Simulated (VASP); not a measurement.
**SbAs: which input changes matter**

Which changes to a sound input spoil a run on SbAs, which are harmless, and which give a warning? All runs use PBEsol. The start is a computed cell from the Materials Project.

Main program and level: VASP 6.6.1; PBEsol; plane waves and PAW (Sb, As).

**1. Set-up**

Symmetry: R3m, No. 160, trigonal system. Conventional cell: a = 4.065 Å, b = 4.065 Å, c = 11.150 Å, α = 90.00°, β = 90.00°, γ = 120.00°. Nearest to Sb lie 6 As at 2.73 to 3.30 Å. Nearest to As lie 6 Sb at 2.73 to 3.30 Å. Farther neighbours are not listed.

**2. Reference run**

A single point writes out density, ELF and potential. PBEsol restores the gradient expansion of exchange and is tuned for the cells of solids.

INCAR reads:

```
SYSTEM = SbAs
PREC = Accurate
ENCUT = 400
EDIFF = 1E-06
NELM = 100
ISMEAR = -1
SIGMA = 0.05
LREAL = .FALSE.
ALGO = Normal
GGA = PS
NBANDS = 11
LORBIT = 11
LWAVE = .FALSE.
LCHARG = .TRUE.
ISIF = 2
LELF = .TRUE.
LVHAR = .TRUE.
```

POSCAR reads:

```
SbAs
1.0
    2.0327141219      1.1735880455      3.7165943000
   -2.0327141219      1.1735880455      3.7165943000
    0.0000000000     -2.3471760909      3.7165943000
Sb As
1 1
Direct
    0.2290984100      0.2290984100      0.2290984100
    0.7708995900      0.7708995900      0.7708995900
```

KPOINTS reads:

```
Automatic mesh
0
Gamma
8 8 8
0 0 0
```

Potentials, in the order of the species: Sb and As (PBE family, release 64).

Command:

```
> mpirun -np 2 vasp_std
```

Output:

```text
[banner, memory and clock lines left out]
running    2 mpi-ranks, on    1 nodes
 distrk:  each k-point on    2 cores,    1 groups
 distr:  one band on    1 cores,    2 groups

 POSCAR found type information on POSCAR SbAs
 POSCAR found :  2 types and       2 ions
|                                                                             |
|               ----> ADVICE to this user running VASP <----                  |
|                                                                             |
|     You enforced a specific xc type in the INCAR file but a different       |
|     [... a line on the potential file left out ...]
|     I HOPE YOU KNOW WHAT YOU ARE DOING!                                     |
|                                                                             |

 LDA part: xc-table for (Slater+PW92), standard interpolation
|                                                                             |
|           W    W    AA    RRRRR   N    N  II  N    N   GGGG   !!!           |
|           W    W   A  A   R    R  NN   N  II  NN   N  G    G  !!!           |
|           W    W  A    A  R    R  N N  N  II  N N  N  G       !!!           |
|           W WW W  AAAAAA  RRRRR   N  N N  II  N  N N  G  GGG   !            |
|           WW  WW  A    A  R   R   N   NN  II  N   NN  G    G                |
|           W    W  A    A  R    R  N    N  II  N    N   GGGG   !!!           |
|                                                                             |
|     The number of bands has been changed from the values supplied in        |
|     The orbitals not found in the WAVECAR file will be initialized with     |
|     random numbers, which is usually adequate. For correlated               |
|     calculations, however, you should redo the groundstate calculation.     |
|     I found NBANDS = 11. Now, NBANDS = 12.                                  |
|                                                                             |

 POSCAR, INCAR and KPOINTS ok, starting setup
 FFT: planning ... GRIDC
 FFT: planning ... GRID_SOFT
 FFT: planning ... GRID
 WAVECAR not read
 entering main loop
       N       E                     dE             d eps       ncg     rms          rms(c)
DAV:   1     0.271811545434E+02    0.27181E+02   -0.32965E+03  1560   0.545E+02
DAV:   2    -0.807084079809E+01   -0.35252E+02   -0.33748E+02  2120   0.989E+01
DAV:   3    -0.973475084609E+01   -0.16639E+01   -0.16472E+01  1960   0.237E+01
DAV:   4    -0.974659527174E+01   -0.11844E-01   -0.11844E-01  1788   0.242E+00
DAV:   5    -0.974670706725E+01   -0.11180E-03   -0.11180E-03  1952   0.246E-01    0.304E+00
DAV:   6    -0.967994962535E+01    0.66757E-01   -0.22436E-01  1720   0.150E+00    0.185E+00
DAV:   7    -0.967319552915E+01    0.67541E-02   -0.27705E-02  1908   0.786E-01    0.654E-01
DAV:   8    -0.967159945479E+01    0.15961E-02   -0.34105E-03  1712   0.268E-01    0.749E-02
DAV:   9    -0.967158876990E+01    0.10685E-04   -0.51587E-04  1864   0.114E-01    0.427E-02
DAV:  10    -0.967159081827E+01   -0.20484E-05   -0.26796E-05  1924   0.306E-02    0.200E-02
DAV:  11    -0.967159104371E+01   -0.22543E-06   -0.13592E-05  1828   0.143E-02    0.375E-03
DAV:  12    -0.967159086423E+01    0.17948E-06   -0.97631E-07  1064   0.565E-03
   1 F= -.96715909E+01 E0= -.96707295E+01  d E =-.172267E-02
```

Run time: 18 s. Hardware: 2 MPI ranks of AMD EPYC 7R43, shared host; peak memory 0.24 GiB.

Lines that name or quote the potential files are left out of all logs, and their timing lines are given in words.

OUTCAR, selected parts (step 2):

```text
ion  position               nearest neighbor table
   1  0.229  0.229  0.229-   2 2.73   2 2.73   2 2.73   2 3.30   2 3.30   2 3.30
   2  0.771  0.771  0.771-   1 2.73   1 2.73   1 2.73   1 3.30   1 3.30   1 3.30

  LATTYP: Found a trigonal (rhomboedric) cell.
 ALAT       =     4.3957148216
 COS(alpha) =     0.5723154261

 Subroutine GETGRP returns: Found  6 space group operations
 (whereof  6 operations were pure point group operations)

The static configuration has the point symmetry C_3v.

 Found     65 irreducible k-points:

   k-points           NKPTS =     65   k-points in BZ     NKDIM =     65   number of bands    NBANDS=     12

   dimension x,y,z NGX =    30 NGY =   30 NGZ =   30
   dimension x,y,z NGXF=    60 NGYF=   60 NGZF=   60

   ENCUT  =  400.0 eV  29.40 Ry    5.42 a.u.   7.17  7.17  7.17*2*pi/ulx,y,z

   NELECT =      10.0000    total number of electrons

 k-points in reciprocal lattice and weights: Automatic mesh
   0.00000000  0.00000000  0.00000000       0.002
   0.12500000  0.00000000  0.00000000       0.012
   0.25000000  0.00000000  0.00000000       0.012
   0.37500000  0.00000000  0.00000000       0.012
   0.50000000  0.00000000  0.00000000       0.006
   0.12500000  0.12500000  0.00000000       0.012
   0.25000000  0.12500000  0.00000000       0.023
   0.37500000  0.12500000  0.00000000       0.023
   0.50000000  0.12500000  0.00000000       0.023
[...]
-0.37500000  0.50000000  0.37500000       0.012
   0.50000000  0.50000000  0.50000000       0.002

 average (electrostatic) potential at core
       1 -86.9036       2 -48.8147

 E-fermi :   6.1112

 k-point     1 :       0.0000    0.0000    0.0000
  band No.  band energies     occupation
      1      -7.5680      2.00000
      2       0.5139      2.00000
      3       3.7819      2.00000
      4       4.2293      2.00000
      5       4.2293      2.00000
      6       7.8682      0.00000
      7       8.8671      0.00000
      8       8.8671      0.00000
      9      12.0279      0.00000
     10      12.0279      0.00000
    ...

 k-point     2 :       0.1250    0.0000    0.0000
  band No.  band energies     occupation
      1      -7.3889      2.00000
      2      -0.0883      2.00000
      3       3.8183      2.00000
      4       4.1339      2.00000
      5       4.2857      2.00000
      6       7.9512      0.00000
      7       8.4362      0.00000
      8       8.6012      0.00000
      9      11.2076      0.00000
     10      11.7566      0.00000
    ...

 k-point     3 :       0.2500    0.0000    0.0000
  band No.  band energies     occupation
      1      -6.8627      2.00000
      2      -1.4392      2.00000
      3       3.6900      2.00000
      4       3.9355      2.00000
      5       4.6885      2.00000
      6       7.2369      0.00000
      7       7.7226      0.00000
      8       7.9375      0.00000
      9      11.3995      0.00000
     10      12.0366      0.00000
    ...

  Total       -0.4100513     -0.4100513     -0.6988074      0.0000000     -0.0000000      0.0000000
  in kB      -12.3498141    -12.3498141    -21.0464898      0.0000000     -0.0000000      0.0000000
  external PRESSURE =     -15.2487060 kB  Pullay stress =       0.0000000 kB

  energy-cutoff  :      400.00
  volume of cell :       53.20
      direct lattice vectors                 reciprocal lattice vectors
     2.032714122  1.173588046  3.716594300     0.245976547  0.142014625  0.089687845
    -2.032714122  1.173588046  3.716594300    -0.245976547  0.142014625  0.089687845
     0.000000000 -2.347176091  3.716594300     0.000000000 -0.284029251  0.089687845

 POSITION                                       TOTAL-FORCE (eV/Angst)
 -----------------------------------------------------------------------------------
      0.00000      0.00000      2.55440         0.000000      0.000000      0.157865
      0.00000      0.00000      8.59536         0.000000     -0.000000     -0.157865
 -----------------------------------------------------------------------------------
    total drift:                               -0.000000      0.000000      0.000151

  FREE ENERGIE OF THE ION-ELECTRON SYSTEM (eV)
  ---------------------------------------------------
  free  energy   TOTEN  =        -9.6715908642 eV

  energy  without entropy=       -9.6698681935  energy(sigma->0) =       -9.67072953

 total charge
# of ion       s       p       d       tot
------------------------------------------
    1        1.229   1.098   0.041   2.368
    2        1.297   1.370   0.034   2.701
--------------------------------------------------
tot          2.526   2.467   0.075   5.068

[... 3 further parts left out ...]
```

The k-mesh is coarse for a metal. The PAW data sets were made with PBE, which is usual practice but a small mismatch for other functionals.

This step gave:

```yaml
scf_cycles: 12
electrons: 10
bands: 12
irreducible_k_points: 65
symmetry_operations: 6
free_energy_toten: -9.672 eV
energy_at_zero_smearing: -9.671 eV
fermi_energy: 6.111 eV
pressure: -1.525 GPa
metallic: yes
```

Force by atom:

```csv
atom,x (eV/Å),y (eV/Å),z (eV/Å),size
Sb1,0.000,0.000,0.158,0.158
As2,0.000,0.000,-0.158,0.158
```

Valence density in the ac plane of the conventional cell at fractional y = 0.000, with atoms of Sb and As within 0.2 Å of it. It is the smooth field of the valence electrons, not physical close to the nuclei.

Ten even steps from '0' (-0.25 e/Å³) to '9' (0.55 e/Å³), each cell a mean:
```
33334445444333
33444555554443
55555566555555
67766555556677
35776544556763
03676444456751
56765433445776
77654443444567
44444444444444
33344556554433
33345677654433
33345677764433
33345677654433
33345566654433
34444555544443
55444444444455
99754433445689
68975433446997
16986444457983
89986554557898
77665555555677
44445555555444
33344555544433
33334445444333
```
Columns run along a (4.1 Å), rows up along c (11.1 Å), edges of the conventional cell, whose origin can differ from the input's. Atoms in or near the plane, at fractional coordinates: Sb at (0.00, 0.77), As at (0.00, 0.23).

ELF in the ac plane of the conventional cell at fractional y = 0.000, with atoms of Sb and As within 0.2 Å of it. It is the smooth field of the valence electrons, not physical close to the nuclei.

Ten even steps from '0' (0.03) to '9' (0.89), each cell a mean:
```
00012334321000
11123566543211
55445666655445
77776555566777
78886533457887
78987411258988
99986210147999
99863111124799
65422344322346
11113567642111
00024678763100
00125788764100
00125788764100
00024677763100
21123567642111
76432344322357
99863111125799
89986210147998
67886421357987
78886544457887
77666666666667
33345677664333
00123566643110
00001334321000
```
Columns run along a (4.1 Å), rows up along c (11.1 Å), edges of the conventional cell, whose origin can differ from the input's. Atoms in or near the plane, at fractional coordinates: Sb at (0.00, 0.77), As at (0.00, 0.23).

Electrostatic potential energy in the ac plane of the conventional cell at fractional y = 0.000, with atoms of Sb and As within 0.2 Å of it. With pseudopotentials it is smooth inside the atoms' cores, unlike the true potential.

Values in eV, 24 rows by 14 columns, each cell a mean:
```
  3   3   3   3   2   2   1   1   1   2   3   3   3   3
  2   2   2   2   1   0  -1  -1  -1   1   2   2   2   2
 -4  -3  -1   0   0  -1  -2  -3  -2   0   0   0  -2  -3
-38 -29 -14  -4  -1   0  -1  -1   0   0  -2  -7 -20 -34
-62 -62 -50 -18  -4   0   1   1   1  -1  -7 -32 -57 -62
-62 -62 -58 -24  -5   0   2   2   1  -1  -9 -42 -62 -62
-60 -55 -37 -11  -2   1   3   3   2   0  -4 -21 -46 -58
-18 -13  -6  -1   1   2   3   3   3   2   0  -3  -9 -16
  0   1   1   2   2   2   2   1   2   2   2   2   1   1
  3   3   3   2   1   0  -1  -1  -1   1   2   3   3   3
  3   3   3   2   1  -1  -3  -3  -2   0   1   2   3   3
  3   3   3   2   0  -1  -3  -3  -2  -1   1   2   3   3
  3   3   2   1  -1  -3  -4  -5  -4  -2   0   2   3   3
  3   3   2   1  -1  -3  -5  -5  -4  -2   0   2   3   3
  3   3   2   2   0  -1  -2  -3  -2   0   1   2   3   3
  0   0   1   2   2   1   1   1   1   2   2   2   1   0
-22 -17  -7  -1   1   2   3   3   3   2   0  -3 -11 -20
-35 -42 -32  -9  -1   2   3   3   2   1  -3 -18 -39 -39
-14 -37 -41 -13  -2   1   2   2   2   0  -4 -26 -44 -27
-42 -40 -24  -6  -1   0  -1  -1   0   0  -3 -12 -32 -42
-10  -7  -3  -1  -1  -3  -4  -4  -3  -2  -1  -2  -4  -9
  1   1   1   1  -1  -3  -5  -5  -4  -2   0   1   1   1
  3   3   3   2   1  -1  -3  -3  -2   0   1   2   3   3
  3   3   3   3   2   1   1   0   1   2   2   3   3   3
```
Columns run along a (4.1 Å; values clipped at the 3rd and 97th percentile), rows up along c (11.1 Å), edges of the conventional cell, whose origin can differ from the input's. Atoms in or near the plane, at fractional coordinates: Sb at (0.00, 0.77), As at (0.00, 0.23).

The pressure is -1.52 GPa and the largest force 0.158 eV/Å, so the cell is not at a minimum at these settings.

**3. A single point (PBEsol), changed input**

A single point gives energy, forces and stress at these settings. Some settings are moved from the usual, to see what they do.

INCAR reads:

```
SYSTEM = SbAs
PREC = Accurate
ENCUT = 400
EDIFF = 1E-06
NELM = 100
ISMEAR = 1
SIGMA = 0.02
LREAL = .FALSE.
ALGO = Normal
GGA = PS
NBANDS = 7
LORBIT = 11
LWAVE = .FALSE.
LCHARG = .FALSE.
KPAR = 2
ISIF = 2
```

POSCAR is that of step 2.

KPOINTS is that of step 2.

Command:

```
> mpirun -np 2 vasp_std
```

Output:

```text
[banner, memory and clock lines left out]
running    2 mpi-ranks, on    1 nodes
 distrk:  each k-point on    1 cores,    2 groups
 distr:  one band on    1 cores,    1 groups

 POSCAR found type information on POSCAR SbAs
 POSCAR found :  2 types and       2 ions
 [... a notice as in an earlier step ...]

 LDA part: xc-table for (Slater+PW92), standard interpolation
 POSCAR, INCAR and KPOINTS ok, starting setup
 FFT: planning ... GRIDC
 FFT: planning ... GRID_SOFT
 FFT: planning ... GRID
 WAVECAR not read
 entering main loop
       N       E                     dE             d eps       ncg     rms          rms(c)
DAV:   1     0.364164907869E+02    0.36416E+02   -0.34589E+03   910   0.931E+02
DAV:   2    -0.819855197191E+01   -0.44615E+02   -0.43763E+02  1344   0.139E+02
DAV:   3    -0.972535031171E+01   -0.15268E+01   -0.14694E+01  1099   0.342E+01
DAV:   4    -0.974573786814E+01   -0.20388E-01   -0.20388E-01  1547   0.363E+00
DAV:   5    -0.974579410216E+01   -0.56234E-04   -0.56235E-04  1162   0.130E-01    0.304E+00
DAV:   6    -0.967904755377E+01    0.66747E-01   -0.25581E-01  1064   0.258E+00    0.184E+00
DAV:   7    -0.967219626095E+01    0.68513E-02   -0.26762E-02  1043   0.124E+00    0.655E-01
DAV:   8    -0.967057742618E+01    0.16188E-02   -0.33240E-03  1134   0.428E-01    0.744E-02
DAV:   9    -0.967057179748E+01    0.56287E-05   -0.39026E-04  1197   0.166E-01    0.397E-02
DAV:  10    -0.967057364277E+01   -0.18453E-05   -0.17927E-05  1162   0.391E-02    0.162E-02
DAV:  11    -0.967057440693E+01   -0.76416E-06   -0.90764E-06  1197   0.195E-02
   1 F= -.96705744E+01 E0= -.96705524E+01  d E =-.661159E-04
```

The job ended after 12 s (2 MPI ranks; peak memory 0.27 GiB; 22 s of CPU time).

From OUTCAR (step 3):

```text
The static configuration has the point symmetry C_3v.

 Found     65 irreducible k-points:

   k-points           NKPTS =     65   k-points in BZ     NKDIM =     65   number of bands    NBANDS=      7

   NELECT =      10.0000    total number of electrons

 E-fermi :   6.1003

 k-point     1 :       0.0000    0.0000    0.0000
  band No.  band energies     occupation
      1      -7.5681      2.00000
      2       0.5140      2.00000
      3       3.7819      2.00000
      4       4.2293      2.00000
      5       4.2293      2.00000
      6       7.8682      0.00000
      7       8.8672      0.00000

 k-point     2 :       0.1250    0.0000    0.0000
  band No.  band energies     occupation
      1      -7.3889      2.00000
      2      -0.0883      2.00000
      3       3.8183      2.00000
      4       4.1339      2.00000
      5       4.2858      2.00000
      6       7.9512      0.00000
      7       8.4363      0.00000

  Total       -0.4116257     -0.4116257     -0.6891803      0.0000000     -0.0000000      0.0000000
  in kB      -12.3972304    -12.3972304    -20.7565453      0.0000000     -0.0000000      0.0000000
  external PRESSURE =     -15.1836687 kB  Pullay stress =       0.0000000 kB

 POSITION                                       TOTAL-FORCE (eV/Angst)
 -----------------------------------------------------------------------------------
      0.00000      0.00000      2.55440         0.000000      0.000000      0.158812
      0.00000      0.00000      8.59536         0.000000     -0.000000     -0.158812
 -----------------------------------------------------------------------------------
    total drift:                                0.000000      0.000000      0.000113

  FREE ENERGIE OF THE ION-ELECTRON SYSTEM (eV)
  ---------------------------------------------------
  free  energy   TOTEN  =        -9.6705744069 eV

  energy  without entropy=       -9.6705082910  energy(sigma->0) =       -9.67055237

 total charge
# of ion       s       p       d       tot
------------------------------------------
    1        1.229   1.098   0.041   2.368
    2        1.297   1.370   0.034   2.701
--------------------------------------------------
tot          2.526   2.468   0.075   5.068

[... 7 parts as in an earlier step ...]

[... 5 further parts left out ...]
```

Numbers from this step:

```
SCF cycles          : 11
bands               : 7
free energy (TOTEN) : -9.671 eV
Fermi energy        : 6.100 eV
pressure            : -1.518 GPa
```

Force by atom:

```csv
atom,x (eV/Å),y (eV/Å),z (eV/Å),size
Sb1,0.000,0.000,0.159,0.159
As2,0.000,0.000,-0.159,0.159
```

Against the reference run the energy at zero smearing moves by +0.09 meV an atom and the pressure by +0.01 GPa.

(Part 1 of 3 ends here.)

[Lines on the potential files, build, host, timing and source positions are cut from VASP's logs without a mark.]

[Logs are printed without paths, hosts, clocks, repeated set-up lines and the standing remarks that a program may print on its own settings, such as how far it seeks lower states.]

[Hosts, paths, dates, database ids (printed as entryN), source tags and the programs' standing remarks are cut or masked in the printed files.]

[A measured line is paired with the nearest computed mode of its activity, which favours agreement.]

[In band tables of VASP the shares of atoms and orbitals are scaled to a sum of 1 inside the atoms' spheres.]
